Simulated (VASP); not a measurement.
# CBr₂ClF: harmonic vibrations of a molecule, by dispersion

CBr₂ClF, molecule in box, 5 atoms in the cell.

| Dispersion | Zero-point energy (eV) | Vibrational entropy at 298 K (meV/K) | Displaced cells | Ionic steps, all stages | Electronic steps, all stages |
|---|---|---|---|---|---|
| none | 0.254 | 0.472 | 30 | 43 | 835 |
| D3(BJ) | 0.255 | 0.471 | 30 | 41 | 821 |

## Input of the first row

INCAR.step1:
```
PREC     = Accurate       # precision mode
ENCUT    = 400            # plane-wave cutoff, eV
EDIFF    = 1E-8           # SCF threshold, eV
ISMEAR   = 0              # smearing method
SIGMA    = 0.01           # smearing width, eV
ISYM     = 0            
LREAL    = F              # projectors in reciprocal space
LASPH    = T              # aspherical terms in the spheres
NELM     = 100            # most SCF steps
ALGO     = Normal         # electronic algorithm
LWAVE    = F              # write WAVECAR
LCHARG   = F              # write CHGCAR
IBRION   = 2              # ionic algorithm
NSW      = 60             # ionic steps
ISIF     = 2              # what is computed and relaxed
EDIFFG   = -0.002         # ionic threshold
POTIM    = 0.5            # step
```

INCAR.step2, as INCAR.step1 but for:
```
- IBRION = 2
- NSW = 60
- ISIF = 2
- EDIFFG = -0.002
- POTIM = 0.5
+ IBRION = 5
+ NFREE = 2
+ POTIM = 0.015
+ NSW = 1
```

KPOINTS:
```
k-points
0
Gamma
  1 1 1
```

POSCAR.step1:
```
CBr2ClF
1.0
   12.0000000000      0.0000000000      0.0000000000
    0.0000000000     12.0000000000      0.0000000000
    0.0000000000      0.0000000000     12.0000000000
F C Cl Br
1 1 1 2
Direct
    0.5912000000      0.4045958300      0.5264625000
    0.4958083300      0.4580208300      0.5077208300
    0.4109666700      0.4459708300      0.6259625000
    0.4244250000      0.3905625000      0.3797041700
    0.5296833300      0.6129375000      0.4779208300
```

Commands (each step's output is kept before the next begins):
```
cat potpaw_PBE.64/F/POTCAR potpaw_PBE.64/C/POTCAR potpaw_PBE.64/Cl/POTCAR potpaw_PBE.64/Br/POTCAR > POTCAR
cp INCAR.step1 INCAR
cp POSCAR.step1 POSCAR
mpirun -np 4 vasp_gam > vasp.out
cp CONTCAR POSCAR
cp INCAR.step2 INCAR
mpirun -np 4 vasp_gam > vasp.out
```

Changes of the last row against the first:
```
(all steps)
+ GGA = PE
+ IVDW = 12
```

VASP 6.6.1 took 708 s on 4 cores (AMD EPYC 7R13 (Zen 3)), a shared host.
